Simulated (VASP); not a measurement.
OSZICAR of a VASP run on Cd32Te31:

**OSZICAR**
```
       N       E                     dE             d eps       ncg     rms          rms(c)
DAV:   1    -0.190313713302E+03   -0.19031E+03   -0.38189E+01   684   0.111E+01    0.504E+01
DAV:   2    -0.190594263317E+03   -0.28055E+00   -0.20260E+00   702   0.354E+00    0.336E+01
DAV:   3    -0.190561164879E+03    0.33098E-01   -0.15553E-01   783   0.994E-01    0.211E+01
DAV:   4    -0.190550269174E+03    0.10896E-01   -0.15227E-02   738   0.271E-01    0.128E+01
DAV:   5    -0.190547371741E+03    0.28974E-02   -0.40070E-03   729   0.107E-01    0.769E+00
DAV:   6    -0.190546704663E+03    0.66708E-03   -0.94485E-04   729   0.519E-02    0.463E+00
DAV:   7    -0.190546519476E+03    0.18519E-03   -0.14866E-04   729   0.243E-02    0.277E+00
DAV:   8    -0.190546478768E+03    0.40708E-04   -0.45184E-05   567   0.139E-02    0.165E+00
DAV:   9    -0.190546483896E+03   -0.51282E-05   -0.20368E-05   486   0.895E-03
   1 F= -.19054648E+03 E0= -.19054648E+03  d E =-.975284E-13
```

Task: Which electronic solver shows in the log?

Result: It is blocked Davidson (ALGO = Normal, or the opening steps of other solvers). The INCAR had ALGO = Normal.

Task: Can the final energy be trusted as converged?

Result: The calculation finished and met its thresholds. It stopped with EDIFF = 1E-5, NELM = 50 (HSE06 screened hybrid, plane waves, VASP's PBE PAW potentials (set 64)). The cell is charged, with a uniform compensating background. The supercell is sampled at Γ alone, which is coarse: total energies, pressure and levels can be off, energies of defects by several tenths of an eV.

The cell is a supercell with a defect, built from CdTe (zinc blende): vac_Te, charge +2. The cell's shape comes from a PBE relaxation. The run is not spin-polarised, so no state with unpaired spins was tried.
